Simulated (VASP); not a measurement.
```yaml
crystal:
  lattice:
    - [0.00000, 2.20134, 2.20134]
    - [2.20134, 0.00000, 2.20134]
    - [2.20134, 2.20134, 0.00000]
  atoms:
    - { symbol: Ta, position: [0.00000, 0.00000, 0.00000] }
    - { symbol: C, position: [0.50000, 0.50000, 0.50000] }
```

Computed with MS2 meta-GGA, VASP's PBE PAW potentials (set 64) (plane waves; VASP 6.6.1). Settings: 520 eV cut-off, 14×14×14 Γ-centred mesh, first-order Methfessel-Paxton smearing of 0.10 eV, potentials Ta_pv C.

Unless said otherwise, spin-orbit coupling is left out, though it shifts the bands of the heavy elements here.

Q: What does the run give for the energy per atom (σ→0), pressure, band gap (on the k-mesh) with the smallest direct gap where there is one?

A: 
- band gap (on the k-mesh) = none (metal, semimetal or under 0.01 eV)
- energy per atom (σ→0) = -3676 meV/atom
- pressure = 11.24 GPa

The absolute energy has meaning only against runs of the same code, potentials and settings.

The compound is TaC in the rock salt structure. This cell is one point of a volume scan, at 0.97 of the reference volume. The electron count is odd and the run is not spin-polarised, which forces a metal.
